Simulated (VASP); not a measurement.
Consider the following.

```
CELL_PARAMETERS angstrom
      1.69879    -2.94240     0.00000
      1.69879     2.94240     0.00000
      0.00000     0.00000     5.88250
ATOMIC_POSITIONS crystal
  Ti 0.00000 0.00000 0.00000
  S  0.33333 0.66667 0.23537
  S  0.66667 0.33333 0.76463
```

Method: r2SCAN meta-GGA, VASP's PBE PAW potentials (set 64) (plane waves; VASP). Numerical set-up: 520 eV cut-off, 7×7×4 Γ-centred mesh, Gaussian smearing of 0.050 eV, potentials Ti_sv S.

**Question.** The ions and cell shape at fixed volume are relaxed. What does this cell relax into?

**Answer.** 
```
CELL_PARAMETERS angstrom
      1.71000    -2.96181     0.00000
      1.71000     2.96181     0.00000
      0.00000     0.00000     5.80564
ATOMIC_POSITIONS crystal
  Ti 0.00000 0.00000 0.00000
  S  0.33333 0.66667 0.24134
  S  0.66667 0.33333 0.75866
```
Space group P-3m1 (164), at a tolerance of 0.03 Å.

**Question.** How much energy does the relaxation gain?

**Answer.** The energy (σ→0) changes by -4.4 meV/atom, in 5 ionic steps.

The compound is TiS2 in the 1T layered structure. This cell is one point of a volume scan, at 0.97 of the reference volume. Symmetry was kept, so distortions that lower it aren't found.
